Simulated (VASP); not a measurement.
# YP (F-43m) in VASP: single point with PBE

Aim: the single point of YP with PBE.

Program: VASP 6.6.1. These are calculated values, not measurements. Logs are shortened: lines on timing, memory, paths and dates and some standing lists are left out, and cuts for length are marked.

**1. The cell of the first run**

Symmetry: F-43m, No. 216, cubic system. Conventional cell: a = 6.393 Å, b = 6.393 Å, c = 6.393 Å, α = 90.00°, β = 90.00°, γ = 90.00°. Within 3.6 Å of Y (site symmetry -43m) lie 4 P at 2.77 Å. P (site symmetry -43m) has 4 Y at 2.77 Å within 3.6 Å.

**2. Single point, PBE (volume changed by +5%)**

INCAR

```
SYSTEM = YP
  PREC = Accurate
  ENCUT = 500
  EDIFF = 1E-6
  ISMEAR = 0
  SIGMA = 0.01
  LREAL = .FALSE.
  LASPH = .TRUE.
  NELM = 120
  ALGO = Normal
  ISIF = 2
  LWAVE = .FALSE.
  LCHARG = .FALSE.
  GGA = PE
  NBANDS = 15
  GGA_COMPAT = .FALSE.
```

KPOINTS

```
Automatic mesh
0
G
  4 4 4
  0 0 0
```

POSCAR

```
YP
1.0
    0.0000000000      3.1964604547      3.1964604547
    3.1964604547      0.0000000000      3.1964604547
    3.1964604547      3.1964604547      0.0000000000
Y P
1 1
Direct
    0.0000000000      0.0000000000      0.0000000000
    0.2500000000      0.2500000000      0.2500000000
```

Potentials or basis: VASP PAW PBE potentials, release 64 (Y_sv, P).

Started as:

```bash
cat potpaw_PBE.64/Y_sv/POTCAR potpaw_PBE.64/P/POTCAR > POTCAR
mpirun -np 1 vasp_std > vasp.out
```

OUTCAR:

```text
SYSTEM = YP
   PREC = Accurate
   ENCUT = 500
   EDIFF = 1E-6
   ISMEAR = 0
   LREAL = .FALSE.
   LASPH = .TRUE.
   NELM = 120
   ISIF = 2
   GGA = PE

 ion  position               nearest neighbor table
   1  0.000  0.000  0.000-   2 2.77   2 2.77   2 2.77   2 2.77
   2  0.250  0.250  0.250-   1 2.77   1 2.77   1 2.77   1 2.77

  LATTYP: Found a face centered cubic cell.
 ALAT       =     6.3929209094

  Lattice vectors:

 A1 = (   0.0000000000,   3.1964604547,   3.1964604547)
 A2 = (   3.1964604547,   0.0000000000,   3.1964604547)
 A3 = (   3.1964604547,   3.1964604547,   0.0000000000)

Analysis of symmetry for initial positions (statically):
[... 5 lines left out ...]
 face centered cubic supercell.

 Subroutine GETGRP returns: Found 24 space group operations
 (whereof 24 operations were pure point group operations)
 out of a pool of 48 trial point group operations.

The static configuration has the point symmetry T_d .

Analysis of symmetry for dynamics (positions and initial velocities):
[... 5 lines left out ...]
 face centered cubic supercell.

 Subroutine GETGRP returns: Found 24 space group operations
 (whereof 24 operations were pure point group operations)
 out of a pool of 48 trial point group operations.

The dynamic configuration has the point symmetry T_d .

 Subroutine INISYM returns: Found 24 space group operations
 (whereof 24 operations are pure point group operations),
 and found     1 'primitive' translations

----------------------------------------------------------------------------------------

                                     Primitive cell

  volume of cell :      65.3188

  direct lattice vectors                    reciprocal lattice vectors
     0.000000000  3.196460455  3.196460455    -0.156423021  0.156423021  0.156423021
     3.196460455  0.000000000  3.196460455     0.156423021 -0.156423021  0.156423021
     3.196460455  3.196460455  0.000000000     0.156423021  0.156423021 -0.156423021

  length of vectors
     4.520477727  4.520477727  4.520477727     0.270932619  0.270932619  0.270932619

  position of ions in fractional coordinates (direct lattice)
     0.000000000  0.000000000  0.000000000
     0.250000000  0.250000000  0.250000000

  ion indices of the primitive-cell ions
   primitive index   ion index
                 1           1
                 2           2

----------------------------------------------------------------------------------------

 KPOINTS: Automatic mesh

[... 57 lines left out ...]
   ISYM   =      2    0-nonsym 1-usesym 2-fastsym
   POTIM  = 0.5000    time-step for ionic-motion
   TEBEG  =    0.0;   TEEND  =   0.0 temperature during run
   PSTRESS=    0.0 pullay stress
   NELECT =      16.0000    total number of electrons
   NUPDOWN=      -1.0000    fix difference up-down
   EMIN   =  10.00;   EMAX   =-10.00  energy-range for DOS
   EFERMI =   0.00;   METHOD = LEGACY
   ISMEAR =     0;   SIGMA  =   0.01  broadening in eV -4-tet -1-fermi 0-gaus
   EFERMI_NEDOS =   21; number of points for ismear=-14 and -15
   IALGO  =     38    algorithm
   IMIX   =      4    mixing-type and parameters
     AMIX     =   0.40;   BMIX     =  1.00
     AMIX_MAG =   1.60;   BMIX_MAG =  1.00
  volume/ion in A,a.u.               =      32.66       220.40
  Fermi-wavevector in a.u.,A,eV,Ry     =   1.024320  1.935683 14.275650  1.049231
  Thomas-Fermi vector in A             =   2.158100
   LORBIT       =      0    0 simple, 1 ext, 2 COOP (PROOUT), +10 PAW based schemes
   GGA     = PE    functional components
   LHFCALC =     F    Hartree Fock is set to
   AEXX    =    0.0000 exact exchange contribution
   IVDW    =     0    specifies the selected vdW correction
   LEPSILON=     F    determine dielectric tensor
   LRPA    =     F    only Hartree local field effects (RPA)
 non-spin polarized calculation
 Gauss-broadening in eV      SIGMA  =   0.01
  energy-cutoff  :      500.00
  volume of cell :       65.32
 maximum number of plane-waves:      1676
 NGX is ok and might be reduce to    36
   NGX = 17   NGY = 17   NGZ = 17

 number of electron      16.0000000 magnetization

 Free energy of the ion-electron system (eV)
  ---------------------------------------------------
  ext. energy  EPLUGINS =         0.00000000
  ---------------------------------------------------
  free energy    TOTEN  =       -14.01466612 eV

  energy without entropy =      -14.01466612  energy(sigma->0) =      -14.01466612

 E-fermi :   1.2687     XC(G=0):  -8.3078

 val. band max:        1.1820860621   @ k =   0.5000   0.5000   0.0000
 cond. band min:       2.8671290761   @ k =   0.5000   0.5000   0.0000
 fundamental gap:      1.6850430140
 Fermi energy:         1.2687027130

 k-point     1 :       0.0000    0.0000    0.0000
  band No.  band energies     occupation
      1     -40.5996      2.00000
      2     -20.5534      2.00000
      3     -20.5534      2.00000
      4     -20.5534      2.00000
      5      -7.2441      2.00000
      6       0.4510      2.00000
      7       0.4510      2.00000
      8       0.4510      2.00000
      9       4.0103      0.00000
     10       4.5235      0.00000
     11       4.5235      0.00000
     12       7.8979      0.00000
     13       7.8979      0.00000
     14       7.8979      0.00000
[... 113 lines left out ...]
      2     -20.6135      2.00000
      3     -20.5914      2.00000
      4     -20.5784      2.00000
      5      -6.4843      2.00000
      6       0.0316      2.00000
      7       0.1703      2.00000
      8       1.1494      2.00000
      9       2.8953      0.00000
     10       4.3130      0.00000
     11       5.3164      0.00000
     12       5.8828      0.00000
     13       6.9184      0.00000
     14       9.7470      0.00000
     15       9.9073      0.00000

------------------------ aborting loop because EDIFF is reached ----------------------------------------

  FORCE on cell =-STRESS in cart. coord.  units (eV):
  Direction    XX          YY          ZZ          XY          YZ          ZX
  --------------------------------------------------------------------------------------
  -------------------------------------------------------------------------------------
  Total       -1.0372166     -1.0372166     -1.0372166     -0.0000000      0.0000000     -0.0000000
  in kB      -25.4414612    -25.4414612    -25.4414612     -0.0000000      0.0000000     -0.0000000
  external PRESSURE =     -25.4414612 kB  Pullay stress =       0.0000000 kB

 VOLUME and BASIS-vectors are now :
 -----------------------------------------------------------------------------
  energy-cutoff  :      500.00
  volume of cell :       65.32
      direct lattice vectors                 reciprocal lattice vectors
     0.000000000  3.196460455  3.196460455    -0.156423021  0.156423021  0.156423021
     3.196460455  0.000000000  3.196460455     0.156423021 -0.156423021  0.156423021
     3.196460455  3.196460455  0.000000000     0.156423021  0.156423021 -0.156423021

 POSITION                                       TOTAL-FORCE (eV/Angst)
 -----------------------------------------------------------------------------------
      0.00000      0.00000      0.00000        -0.000000     -0.000000     -0.000000
      1.59823      1.59823      1.59823         0.000000      0.000000      0.000000
 -----------------------------------------------------------------------------------
    total drift:                                0.000000      0.000000     -0.000000

  FREE ENERGIE OF THE ION-ELECTRON SYSTEM (eV)
  ---------------------------------------------------
  free  energy   TOTEN  =       -14.0146661215 eV

  energy  without entropy=      -14.0146661215  energy(sigma->0) =      -14.01466612
```

Run time: 16 s. Hardware: 1 thread of Intel Xeon 6975P-C (Granite Rapids), shared host; peak memory 0.21 GiB.

What came out:

* Free energy: -14.0147 eV
* Pressure: -2.5 GPa
* Band gap on the k mesh: 1.69 eV, direct

Caveat: the k points lie up to 0.43 Å⁻¹ apart. A k mesh can miss the band edges.
